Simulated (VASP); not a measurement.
OSZICAR of a VASP run on CdSe:

OSZICAR:
```
       N       E                     dE             d eps       ncg     rms          rms(c)
DAV:   1    -0.597297374845E+02   -0.59730E+02   -0.55957E-05   960   0.266E-02    0.943E-03
DAV:   2    -0.597297342189E+02    0.32656E-05   -0.16114E-05   944   0.193E-02    0.630E-03
DAV:   3    -0.597297337742E+02    0.44465E-06   -0.28649E-06   752   0.368E-03    0.434E-03
DAV:   4    -0.597297337895E+02   -0.15247E-07   -0.30153E-07   480   0.187E-03
   1 F= -.59729734E+02 E0= -.59729734E+02  d E =-.147876E-12
```

**Question.** Which electronic solver shows in the log?

**Answer.** It is blocked Davidson (ALGO = Normal, or the opening steps of other solvers). The INCAR had ALGO = Normal.

**Question.** Can the final energy be trusted as converged?

**Answer.** The run converged. It stopped with EDIFF = 1E-6, NELM = 100 (PBEsol GGA, plane waves, VASP's PBE PAW potentials (set 64)). This is a static run with the atoms held fixed, so only the electronic loop is converged: forces of up to 0.10 eV/Å remain, and the energy is not that of a fully relaxed slab.

The cell is a thin slab with vacuum, built from CdSe (wurtzite): (110) face.
